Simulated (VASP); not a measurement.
Level of theory: PBEsol GGA, VASP's PBE PAW potentials (set 64) (plane waves; VASP).

Input for VASP

**INCAR**
```
SYSTEM = Ta3ZrC4
PREC = Accurate
ENCUT = 520
EDIFF = 1E-7
NELM = 100
ALGO = Normal
LREAL = .FALSE.
LASPH = .TRUE.
ISMEAR = 0
SIGMA = 0.05
GGA = PS
LMAXMIX = 6
LWAVE = .FALSE.
LCHARG = .FALSE.
LORBIT = 11
ICHARG = 11
```

File POSCAR:
```
Ta3ZrC4
1
   -0.0000000000     2.2446665997     2.2446665997
    2.2446665997    -0.0000000000     2.2446665997
    9.0017589815     9.0017589815    -0.0230925827
Zr C Ta
1 4 3
Direct
  0.0000000000   0.0000000000   0.0000000000
  0.4872225747   0.4872225747   0.1345830689
  0.4963940523   0.4963940523   0.3777044608
  0.5036059477   0.5036059477   0.6222955392
  0.5127774253   0.5127774253   0.8654169311
  0.9932821461   0.9932821461   0.2550383905
  0.0000000000   0.0000000000   0.5000000000
  0.0067178539   0.0067178539   0.7449616095
```

**KPOINTS**
```
k-points along high-symmetry lines
12
Line-mode
Reciprocal
  0.000000   0.000000   0.000000 ! GAMMA
  0.000000   0.000000  -0.500000 ! T

  0.000000   0.000000  -0.500000 ! T
 -0.328125   0.328125  -0.500000 ! H_2

 -0.343750   0.328125  -0.187500 ! H_0
  0.000000   0.500000   0.500000 ! L

  0.000000   0.500000   0.500000 ! L
  0.000000   0.000000   0.000000 ! GAMMA

  0.000000   0.000000   0.000000 ! GAMMA
 -0.335938   0.335938   0.000000 ! S_0

 -0.335938   0.328125  -0.343750 ! S_2
 -0.500000   0.000000  -1.000000 ! F

 -0.500000   0.000000  -1.000000 ! F
  0.000000   0.000000   0.000000 ! GAMMA
```

POTCAR, in this order: Zr_sv C Ta_pv (PBE.64 set). Program: vasp_std. Read from the step before: CHGCAR.

The resulting files:

**OSZICAR**
```
       N       E                     dE             d eps       ncg     rms          rms(c)
DAV:   1     0.576190638334E+03    0.57619E+03   -0.33867E+04  6048   0.175E+03
DAV:   2    -0.459400447810E+02   -0.62213E+03   -0.60890E+03  6740   0.496E+02
DAV:   3    -0.859903264385E+02   -0.40050E+02   -0.38812E+02  9392   0.104E+02
DAV:   4    -0.875553972344E+02   -0.15651E+01   -0.15080E+01  8808   0.163E+01
DAV:   5    -0.876085669203E+02   -0.53170E-01   -0.48539E-01  8532   0.240E+00
DAV:   6    -0.876117357066E+02   -0.31688E-02   -0.30822E-02  8672   0.359E-01
DAV:   7    -0.876120410530E+02   -0.30535E-03   -0.30001E-03  8608   0.585E-02
DAV:   8    -0.876120639867E+02   -0.22934E-04   -0.22796E-04  8140   0.122E-02
DAV:   9    -0.876120662137E+02   -0.22270E-05   -0.22180E-05  5624   0.253E-03
DAV:  10    -0.876120663710E+02   -0.15731E-06   -0.15744E-06  5492   0.709E-04
DAV:  11    -0.876120663889E+02   -0.17956E-07   -0.18181E-07  4780   0.295E-04
   1 F= -.87612066E+02 E0= -.87610355E+02  d E =-.342223E-02
```

**OUTCAR**
```
 val. band max:        8.8008318967   @ k =  -0.5000   0.0000  -1.0000

 cond. band min:       8.8303306648   @ k =  -0.2443   0.2443   0.0000



 k-point     1 :       0.0000    0.0000    0.0000
  band No.  band energies     occupation
      1     -39.6440      2.00000
      2     -26.6556      2.00000
      3     -26.2888      2.00000
      4     -26.1806      2.00000
      5     -26.1806      2.00000
      6     -26.1072      2.00000
      7     -26.0133      2.00000
      8     -26.0133      2.00000
      9     -26.0081      2.00000
     10     -26.0081      2.00000
     11     -17.9996      2.00000
     12     -17.3516      2.00000
     13     -17.3516      2.00000
     14      -5.4537      2.00000
     15      -3.9260      2.00000
     16      -3.1415      2.00000
     17      -0.8860      2.00000
     18       0.9051      2.00000
     19       3.6710      2.00000
     20       3.6710      2.00000
     21       4.0115      2.00000
     22       4.4326      2.00000
     23       4.9417      2.00000
     24       4.9417      2.00000
     25       5.6971      2.00000
     26       5.6971      2.00000
     27       7.9041      2.00000
     28       7.9041      2.00000
     29       8.0212      2.00000
     30       8.6982      1.99656
     31       8.7236      1.97283
     32       8.7236      1.97283
     33       9.4817      0.00000
     34       9.4819      0.00000
     35       9.8535      0.00000
     36       9.8797      0.00000

 k-point     2 :       0.0000    0.0000   -0.0455
  band No.  band energies     occupation
      1     -39.6440      2.00000
      2     -26.6556      2.00000
      3     -26.2890      2.00000
      4     -26.1806      2.00000
      5     -26.1806      2.00000
      6     -26.1071      2.00000
      7     -26.0133      2.00000
      8     -26.0133      2.00000
      9     -26.0081      2.00000
     10     -26.0081      2.00000
     11     -17.9996      2.00000
     12     -17.3516      2.00000
     13     -17.3516      2.00000
...
```

The density is held fixed in this step, so its total energy and stress have no physical meaning. The Fermi level and occupations here come from filling the k-points of the path alone, so the Fermi level should be taken from the self-consistent run on a full mesh. The "val. band max" and "cond. band min" are only the nearest levels below and above that filling, not the edges of a gap. Unless said otherwise, spin-orbit coupling is left out, though it shifts the bands of the heavy elements here.

The structure was generated: Ta3ZrC4 was put into an ordered model structure (R-3m), which need not be its known phase. It was relaxed first. The electron count is odd and the run is not spin-polarised, which forces a metal.
